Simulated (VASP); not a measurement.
All values below come from PBE GGA with D3 dispersion (Becke-Johnson damping), VASP's PBE PAW potentials (set 64) (plane waves; VASP 6.6.1). For the first row: Run with 520 eV cut-off, 6×6×4 Γ-centred mesh, Gaussian smearing of 0.050 eV, potentials Te.

```tsv
system	energy (eV/atom)
Te (trig)	-3.5781
Te atom	-0.7241
```

Atoms are spin-polarised in a large box without symmetry, with the spin fixed by Hund's rule, and may not be in the lowest state of each functional; no zero-point energy is added.  Spin-orbit coupling is left out, which shifts such energies by up to tenths of an eV for the heavy elements here.

The cohesive energy of trigonal Te, free atom minus crystal, is -0.7241 − (-3.5781) = 2.854 eV/atom. Measured: 2.190 eV/atom at 0 K (as given by Kittel, Introduction to Solid State Physics (2005); 0 K, 1 atm; zero-point vibration energy not added).

The compound is Te in the trig structure.
